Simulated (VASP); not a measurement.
```yaml
crystal:
  lattice:
    - [0.00000, 3.32689, 3.32689]
    - [3.32689, 0.00000, 3.32689]
    - [3.32689, 3.32689, 0.00000]
  atoms:
    - { symbol: Sn, position: [0.00000, 0.00000, 0.00000] }
    - { symbol: Sn, position: [0.25000, 0.25000, 0.25000] }
```

All values below come from PBE GGA, VASP's PBE PAW potentials (set 64) (plane waves; VASP 6.6.1). Numerical set-up: 520 eV cut-off, Gaussian smearing of 0.050 eV, potentials Sn_d.

Unless said otherwise, spin-orbit coupling is left out, though it shifts the bands of the heavy elements here.

Question: Predict the band gap (along the path) with the smallest direct gap where there is one.

Answer: 
band gap (along the path): none (metal, semimetal or under 0.01 eV)

The compound is Sn in the diamond structure, grey tin, stable below 13 °C. It was relaxed first, which changed the volume by +8 %.
